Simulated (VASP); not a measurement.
OSZICAR of a VASP run on BaBrF (space group P4/nmm):

**OSZICAR**
```
       N       E                     dE             d eps       ncg     rms          rms(c)
DAV:   1     0.265453226896E+03    0.26545E+03   -0.18724E+04  5040   0.512E+02
DAV:   2    -0.204229009161E+02   -0.28588E+03   -0.27079E+03  6152   0.148E+02
DAV:   3    -0.339311932490E+02   -0.13508E+02   -0.13147E+02  6776   0.279E+01
DAV:   4    -0.343917629163E+02   -0.46057E+00   -0.45951E+00  6256   0.417E+00
DAV:   5    -0.343988585485E+02   -0.70956E-02   -0.70951E-02  6156   0.568E-01    0.986E+00
DAV:   6    -0.324999119725E+02    0.18989E+01   -0.21779E+00  5372   0.688E+00    0.529E+00
DAV:   7    -0.324119171698E+02    0.87995E-01   -0.26056E-01  6104   0.127E+00    0.295E+00
DAV:   8    -0.323465593053E+02    0.65358E-01   -0.72422E-02  5560   0.888E-01    0.353E-01
DAV:   9    -0.323454637020E+02    0.10956E-02   -0.48759E-03  6216   0.241E-01    0.154E-01
DAV:  10    -0.323455836150E+02   -0.11991E-03   -0.67570E-04  5724   0.791E-02    0.371E-02
DAV:  11    -0.323455706720E+02    0.12943E-04   -0.57401E-05  5912   0.264E-02    0.231E-02
DAV:  12    -0.323455710419E+02   -0.36995E-06   -0.90408E-06  6168   0.920E-03    0.488E-03
DAV:  13    -0.323455710566E+02   -0.14701E-07   -0.63031E-07  6280   0.241E-03
   1 F= -.32345571E+02 E0= -.32345571E+02  d E =-.108538E-11
 imaginary and real dielectric function
```

Q: Which electronic solver shows in the log?

A: It is blocked Davidson (ALGO = Normal, or the opening steps of other solvers). The INCAR had ALGO = Normal.

Q: Can the final energy be trusted as converged?

A: Self-consistency was reached. It stopped with EDIFF = 1E-7, NELM = 100 (LDA (Ceperley-Alder, Perdew-Zunger), plane waves, VASP's LDA PAW potentials (set 64)).

The structure comes from a computed database's BaBrF entry (P4/nmm); how it stands against other phases isn't given here. It was relaxed first, which changed the volume by -8 %.
